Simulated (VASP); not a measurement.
Here is the system:

```
MnSb
1.0
    2.07178    -3.58843     0.00000
    2.07178     3.58843     0.00000
    0.00000     0.00000     5.65508
Mn Sb
2 2
Direct
  0.00000   0.00000   0.50000
  0.00000   0.00000   0.00000
  0.33333   0.66667   0.25000
  0.66667   0.33333   0.75000
```
Starting moments (μB, in the order of the record's atoms Mn Mn Sb Sb): 3.4 3.4 -0.1 -0.1.

All values below come from revPBE GGA, VASP's PBE PAW potentials (set 64) (plane waves; VASP 6.6.1). Settings: 520 eV cut-off, Gaussian smearing of 0.050 eV, potentials Mn_pv Sb.

Question: Give the spin-up energies of bands 11 to 24 at the high-symmetry points, in eV from the Fermi level.

Answer: 
```tsv
band	Γ	M	K	A	L	H
11	-3.98	-3.69	-4.34	-3.37	-3.34	-4.46
12	-3.31	-3.38	-3.33	-3.37	-3.34	-4.46
13	-3.00	-3.02	-3.33	-3.11	-3.05	-3.11
14	-3.00	-2.86	-2.83	-3.11	-3.05	-3.11
15	-2.65	-2.62	-2.47	-2.59	-2.48	-2.58
16	-2.65	-2.48	-2.47	-2.59	-2.48	-2.58
17	-1.84	-2.37	-2.02	-2.59	-2.33	-2.30
18	-1.84	-2.35	-1.94	-2.59	-2.33	-2.30
19	-0.38	-2.00	-1.94	-0.47	-2.22	-1.75
20	0.44	-1.86	-1.84	-0.47	-2.22	-1.75
21	0.44	-1.85	-0.74	1.75	0.11	-1.74
22	2.27	-0.82	-0.74	1.75	0.11	-1.74
23	2.27	0.84	0.20	1.75	1.23	3.22
24	2.82	3.21	0.20	1.75	1.23	3.22
```

Question: Give the spin-down energies of bands 11 to 24 at the high-symmetry points, in eV from the Fermi level.

Answer: 
| band | Γ | M | K | A | L | H |
|---|---|---|---|---|---|---|
| 11 | -2.56 | -2.81 | -3.44 | -1.70 | -2.11 | -4.09 |
| 12 | -1.00 | -2.36 | -2.35 | -1.70 | -2.11 | -4.09 |
| 13 | -0.01 | -2.28 | -2.35 | -1.70 | -1.55 | -1.21 |
| 14 | -0.01 | -2.06 | -1.94 | -1.70 | -1.55 | -1.21 |
| 15 | 0.33 | -1.11 | -0.25 | 0.56 | 0.35 | 0.44 |
| 16 | 0.33 | 0.49 | 0.66 | 0.56 | 0.35 | 0.44 |
| 17 | 0.51 | 0.73 | 0.66 | 0.56 | 0.88 | 0.76 |
| 18 | 0.51 | 0.79 | 0.73 | 0.56 | 0.88 | 0.76 |
| 19 | 1.58 | 0.95 | 1.36 | 0.82 | 0.90 | 1.12 |
| 20 | 1.58 | 1.48 | 1.36 | 0.82 | 0.90 | 1.12 |
| 21 | 2.62 | 1.64 | 1.65 | 3.04 | 1.97 | 1.46 |
| 22 | 2.65 | 1.84 | 1.65 | 3.04 | 1.97 | 1.46 |
| 23 | 3.02 | 3.14 | 2.28 | 3.04 | 2.87 | 4.22 |
| 24 | 3.88 | 4.41 | 2.28 | 3.04 | 2.87 | 4.22 |

It has no gap at this level: it comes out as a metal or semimetal.

The compound is MnSb in the NiAs type structure. It was relaxed first.
